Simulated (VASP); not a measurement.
VASP input:

**POSCAR**
```
EuO
1
    0.0000000000     2.6214000000     2.6214000000
    2.6214000000     0.0000000000     2.6214000000
    2.6214000000     2.6214000000     0.0000000000
Eu O
1 1
Direct
  0.0000000000   0.0000000000   0.0000000000
  0.5000000000   0.5000000000   0.5000000000
```

### KPOINTS
```
Automatic mesh
0
Gamma
7 7 7
0 0 0
```

**INCAR**
```
SYSTEM = EuO
PREC = Accurate
ENCUT = 520
EDIFF = 1E-6
NELM = 100
ALGO = Normal
LREAL = .FALSE.
LASPH = .TRUE.
ISMEAR = 0
SIGMA = 0.05
GGA = PE
LMAXMIX = 6
LWAVE = .FALSE.
LCHARG = .FALSE.
ISIF = 2
LSORBIT = .TRUE.
MAGMOM = 0 0 0 0 0 0
GGA_COMPAT = .FALSE.
```

POTCAR, in this order: Eu_2 O (PBE.64 set). Program: vasp_std.

Output of the run:

**standard output**
```
 POSCAR found type information on POSCAR EuO
 POSCAR found :  2 types and       2 ions
 Reading from existing POTCAR

 -----------------------------------------------------------------------------
|                                                                             |
|     EEEEEEE  RRRRRR   RRRRRR   OOOOOOO  RRRRRR      ###     ###     ###     |
|     E        R     R  R     R  O     O  R     R     ###     ###     ###     |
|     E        R     R  R     R  O     O  R     R     ###     ###     ###     |
|     EEEEE    RRRRRR   RRRRRR   O     O  RRRRRR       #       #       #      |
|     E        R   R    R   R    O     O  R   R                               |
|     E        R    R   R    R   O     O  R    R      ###     ###     ###     |
|     EEEEEEE  R     R  R     R  OOOOOOO  R     R     ###     ###     ###     |
|                                                                             |
|     ERROR: Noncollinear calculations require that VASP is compiled          |
|     without the flag -DNGXhalf and-DNGZhalf.                                |
|     You probably tried to run a noncollinear calculation                    |
|     (LNONCOLLINEAR=T) with the executable vasp_std. Use vasp_ncl            |
|     instead!                                                                |
|                                                                             |
|       ---->  I REFUSE TO CONTINUE WITH THIS SICK JOB ... BYE!!! <----       |
|                                                                             |
 -----------------------------------------------------------------------------
```

Question: From input and log, find the fault in this run and mend it.

Answer: The cause: LSORBIT needs the non-collinear program vasp_ncl. VASP stops with an error: ERROR: Noncollinear calculations require that VASP is compiled without the flag -DNGXhalf and-DNGZhalf. You probably tried to run a noncollinear calculation (LNONCOLLINEAR=T) with the executable vasp_std. Use vasp_ncl instead! ----> I REFUSE TO CONTINUE WITH THIS SICK JOB ... BYE!!! <---- To mend it, run vasp_ncl.

The mended run (PBE GGA with spin-orbit coupling, plane waves, VASP's PBE PAW potentials (set 64)) converges, and its OSZICAR ends with
```
   1 F= -.13173266E+02 E0= -.13173266E+02  d E =-.578142E-13  mag=    -0.0000    -0.0000     0.0000
```

The compound is EuO in the rock salt structure. The cell was not relaxed at this level. The 4f electrons are frozen in the core of the lanthanide potential, so 4f levels, which can set the real gap, and their magnetism are missing.
